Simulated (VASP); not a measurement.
The cell holds one TiSe2 (1T layered) monolayer, with vacuum along c.

```
CELL_PARAMETERS angstrom
      3.53905     0.00000     0.00000
     -1.76953     3.06491     0.00000
      0.00000     0.00000    19.23513
ATOMIC_POSITIONS crystal
  Se 0.66667 0.33333 0.41938
  Se 0.33333 0.66667 0.58062
  Ti 0.00000 0.00000 0.50000
```

Method: optB88-vdW, VASP's PBE PAW potentials (set 64) (plane waves; VASP 6.6.1). Run with 400 eV cut-off, 18×18×1 Γ-centred mesh, first-order Methfessel-Paxton smearing of 0.10 eV, potentials Se Ti_sv.

**Question.** Predict its energy to cut it from the bulk, per area, work function, band gap (on the k-mesh).

**Answer.** 
```json
{
 "energy_to_cut_it_from_the_bulk_per_area": "26.0 meV/Å²",
 "work_function": "5.54 eV",
 "band gap (on the k-mesh)": "none (metal, semimetal or under 0.01 eV)"
}
```

The cell is a sheet with vacuum, built from TiSe2 (1T layered). It is the undistorted 1×1 cell, which can't hold the 2×2 charge-density wave that the sheet forms at low temperature, so the missing gap is that of the undistorted sheet at this level.
